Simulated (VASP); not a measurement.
VASP runs on FeSe2 (space group Pnnm) share one base input (LDA (Ceperley-Alder, Perdew-Zunger), plane waves, VASP's LDA PAW potentials (set 64)) and change the settings named in each case.

INCAR:
```
! general
SYSTEM   =  FeSe2
PREC     =  Accurate
ENCUT    =  300   ! plane-wave cut-off (eV)
LREAL    =  .False.
LASPH    =  .True.

! electronic loop
EDIFF    =  1E-6   ! SCF stop (eV)
NELM     =  100   ! most electronic steps
ALGO     =  Normal   ! blocked Davidson
LMAXMIX  =  4

! smearing
ISMEAR   =  -1   ! Fermi-Dirac
SIGMA    =  0.01   ! width (eV)

! ions
ISIF     =  2   ! forces and stress, cell fixed

! output
LWAVE    =  .False.
LCHARG   =  .False.
```

**KPOINTS**
```
Automatic mesh
0
Gamma
4 3 5
0 0 0
```

**POSCAR**
```
FeSe2
1.0
  4.7795900000   0.0000000000   0.0000000000
  0.0000000000   5.7562600000   0.0000000000
  0.0000000000   0.0000000000   3.5809000000
Fe Se
2 4
Cartesian
  0.0000000000   0.0000000000   0.0000000000
  2.3897950000   2.8781300000   1.7904500000
  1.0192953634   2.1284922602   0.0000000000
  3.7602946366   3.6277677398   0.0000000000
  3.4090903634   0.7496377398   1.7904500000
  1.3704996366   5.0066222602   1.7904500000
```

POTCAR, in this order: Fe Se (LDA.64 set). Program: vasp_std.

```tsv
change	E(σ→0) (eV/atom)	pressure (GPa)	largest force (eV/Å)
base run	-6.3704	-7.33	0.441
GGA = PS, POTCAR Fe Se (PBE.64 set)	-5.9997	-4.15	0.372
GGA_COMPAT = .FALSE., LNONCOLLINEAR = .TRUE., LSORBIT = .TRUE., MAGMOM = 0.0 0.0 0.0 0.0 0.0 0.0 0.0 0.0 0.0 0.0 0.0 0.0 0.0 0.0 0.0 0.0 0.0 0.0, program vasp_ncl	-6.3872	-7.23	0.447
KPOINTS 2×1×2 Γ-centred mesh	-6.3996	-8.06	0.492
LDAU = .TRUE., LDAUJ = 0 0, LDAUL = 2 -1, LDAUTYPE = 2, LDAUU = 8.0 0	-4.1437	2.53	1.171
```
 Energies of different potentials or functionals have different zeros.  At 300 eV the pressure can carry a Pulay error.

Left out are runs that ran out of time, are held back, or changed the cell or the kind of run, fixed moments of cells without a moment, rows past the twelfth, gaps on odd meshes, pressures of charged cells and columns that move by less than the noise.

The structure comes from a computed database's FeSe2 entry (Pnnm); how it stands against other phases isn't given here. The cell was not relaxed at this level, forces remain on its atoms.
